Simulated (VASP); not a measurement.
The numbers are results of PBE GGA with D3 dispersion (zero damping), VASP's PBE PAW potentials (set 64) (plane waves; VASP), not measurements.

VASP ran on this input.

POSCAR:
```
EuS
1
    0.0000000000     2.9114775474     2.9114775474
    2.9114775474    -0.0000000000     2.9114775474
    2.9114775474     2.9114775474     0.0000000000
Eu S
1 1
Direct
  0.0000000000   0.0000000000   0.0000000000
  0.5000000000   0.5000000000   0.5000000000
```

**KPOINTS**
```
Automatic mesh
0
G
7 7 7
0 0 0
```

INCAR:
```
SYSTEM = EuS
PREC = Accurate
ENCUT = 520
EDIFF = 1E-6
NELM = 100
ALGO = Normal
LREAL = .FALSE.
LASPH = .TRUE.
ISMEAR = 0
SIGMA = 0.05
GGA = PE
IVDW = 11
LMAXMIX = 6
LWAVE = .FALSE.
LCHARG = .FALSE.
IBRION = 2
ISIF = 3
NSW = 60
EDIFFG = -0.01
```

POTCAR, in this order: Eu_2 S (PBE.64 set). Program: vasp_std.

The resulting files:

OUTCAR:
```
 ion  position               nearest neighbor table
   1  0.000  0.000  0.000-   2 2.91   2 2.91   2 2.91   2 2.91   2 2.91   2 2.91
   2  0.500  0.500  0.500-   1 2.91   1 2.91   1 2.91   1 2.91   1 2.91   1 2.91
  LATTYP: Found a face centered cubic cell.
 ALAT       =     5.8229550948
 Subroutine PRICEL returns:
 Original cell was already a primitive cell.
 Subroutine GETGRP returns: Found 48 space group operations
The static configuration has the point symmetry O_h .
The dynamic configuration has the point symmetry O_h .
 Subroutine INISYM returns: Found 48 space group operations
 Subroutine IBZKPT returns following result:
 Found     20 irreducible k-points:

 Following reciprocal coordinates:
            Coordinates               Weight
  0.000000  0.000000  0.000000      1.000000
  0.142857  0.000000  0.000000      8.000000
  0.285714  0.000000  0.000000      8.000000
  0.428571  0.000000  0.000000      8.000000
  0.142857  0.142857  0.000000      6.000000
  0.285714  0.142857  0.000000     24.000000
  0.428571  0.142857  0.000000     24.000000
 -0.428571  0.142857  0.000000     24.000000
 -0.285714  0.142857  0.000000     24.000000
 -0.142857  0.142857  0.000000     12.000000
  0.285714  0.285714  0.000000      6.000000
  0.428571  0.285714  0.000000     24.000000
 -0.428571  0.285714  0.000000     24.000000
 -0.285714  0.285714  0.000000     12.000000
  0.428571  0.428571  0.000000      6.000000
 -0.428571  0.428571  0.000000     12.000000
  0.428571  0.285714  0.142857     24.000000
 -0.428571  0.285714  0.142857     48.000000
 -0.428571  0.428571  0.142857     24.000000
 -0.285714  0.428571  0.142857     24.000000
   k-points           NKPTS =     20   k-points in BZ     NKDIM =     20   number of bands    NBANDS=     11
   number of dos      NEDOS =    301   number of ions     NIONS =      2
   total plane-waves  NPLWV =  32768
   dimension x,y,z NGX =    32 NGY =   32 NGZ =   32
   dimension x,y,z NGXF=    64 NGYF=   64 NGZF=   64
   ions per type =               1   1
   PREC   = accura    normal or accurate (medium, high low for compatibility)
   ISTART =      0    job   : 0-new  1-cont  2-samecut
   ICHARG =      2    charge: 1-file 2-atom 10-const
   ISPIN  =      1    spin polarized calculation?
   LNONCOLLINEAR =      F non collinear calculations
   LSORBIT =      F    spin-orbit coupling
   INIWAV =      1    electr: 0-lowe 1-rand  2-diag
   ENCUT  =  520.0 eV  38.22 Ry    6.18 a.u.   7.66  7.66  7.66*2*pi/ulx,y,z
   NELM   =    100;   NELMIN=  2; NELMDL= -5     # of ELM steps
   EDIFF  = 0.1E-05   stopping-criterion for ELM
   LREAL  =      F    real-space projection
   NLSPLINE    = F    spline interpolate recip. space projectors
   LMAXMIX     =    6 max onsite mixed and CHGCAR
   VOSKOWN=      0    Vosko Wilk Nusair interpolation
   EDIFFG = -.1E-01   stopping-criterion for IOM
   NSW    =     60    number of steps for IOM
   NBLOCK =      1;   KBLOCK =     60    inner block; outer block
   IBRION =      2    ionic relax: 0-MD 1-quasi-New 2-CG
   NFREE  =      1    steps in history (QN), initial steepest desc. (CG)
   ISIF   =      3    stress and relaxation
   ISYM   =      2    0-nonsym 1-usesym 2-fastsym
   TEIN   =    0.0    initial temperature
   TEBEG  =    0.0;   TEEND  =   0.0 temperature during run
   SMASS  =  -3.00    Nose mass-parameter (am)
   PSTRESS=    0.0 pullay stress
   NELECT =      14.0000    total number of electrons
   EFERMI =   0.00;   METHOD = LEGACY
   ISMEAR =     0;   SIGMA  =   0.05  broadening in eV -4-tet -1-fermi 0-gaus
   IALGO  =     38    algorithm
   LDIAG  =      T    sub-space diagonalisation (order eigenvalues)
   IMIX   =      4    mixing-type and parameters
     AMIX     =   0.40;   BMIX     =  1.00
     AMIX_MAG =   1.60;   BMIX_MAG =  1.00
...
```

OSZICAR:
```
       N       E                     dE             d eps       ncg     rms          rms(c)
DAV:   1     0.784087062392E+02    0.78409E+02   -0.59454E+03   448   0.113E+03
DAV:   2    -0.436782069533E+01   -0.82777E+02   -0.78255E+02   677   0.307E+02
DAV:   3    -0.107932106608E+02   -0.64254E+01   -0.63540E+01   700   0.664E+01
DAV:   4    -0.108990287998E+02   -0.10582E+00   -0.10560E+00   728   0.750E+00
DAV:   5    -0.109002235501E+02   -0.11948E-02   -0.11937E-02   684   0.788E-01    0.146E+01
DAV:   6    -0.106123550779E+02    0.28787E+00   -0.86139E-01   696   0.567E+00    0.101E+01
DAV:   7    -0.106288061002E+02   -0.16451E-01   -0.18796E-01   760   0.294E+00    0.305E+00
DAV:   8    -0.106299526676E+02   -0.11466E-02   -0.27668E-02   693   0.114E+00    0.127E-01
DAV:   9    -0.106302758505E+02   -0.32318E-03   -0.80627E-04   586   0.247E-01    0.116E-01
DAV:  10    -0.106305860363E+02   -0.31019E-03   -0.48055E-04   582   0.165E-01    0.811E-02
DAV:  11    -0.106305754011E+02    0.10635E-04   -0.80707E-05   709   0.619E-02    0.210E-02
DAV:  12    -0.106305763327E+02   -0.93163E-06   -0.32656E-06   544   0.153E-02
   1 F= -.11092994E+02 E0= -.11092994E+02  d E =-.110930E+02
```

File OUTCAR:
```
------------------------ aborting loop because EDIFF is reached ----------------------------------------
 Edisp (eV)   -0.46242
  FORCE on cell =-STRESS in cart. coord.  units (eV):
  Direction    XX          YY          ZZ          XY          YZ          ZX
  --------------------------------------------------------------------------------------
  Total       0.00339     0.00339     0.00339     0.00000     0.00000    -0.00000
  in kB       0.10993     0.10993     0.10993     0.00000     0.00000    -0.00000
  external pressure =        0.11 kB  Pullay stress =        0.00 kB
  volume of cell :       49.36
      direct lattice vectors                 reciprocal lattice vectors
     0.000000000  2.911477547  2.911477547    -0.171734108  0.171734108  0.171734108
     2.911477547  0.000000000  2.911477547     0.171734108 -0.171734108  0.171734108
     2.911477547  2.911477547  0.000000000     0.171734108  0.171734108 -0.171734108
  FREE ENERGIE OF THE ION-ELECTRON SYSTEM (eV)
  ---------------------------------------------------
  free  energy   TOTEN  =       -11.0929940962 eV

  energy  without entropy=      -11.0929940962  energy(sigma->0) =      -11.09299410

 reached required accuracy - stopping structural energy minimisation
```
(Selected blocks of OUTCAR.)

The 4f electrons are frozen in the core of the lanthanide potential, so 4f levels, which can set the real gap, and their magnetism are missing.

The compound is EuS in the rock salt structure. It was relaxed first, which changed the volume by -7 %. The start is the result of an earlier pass.
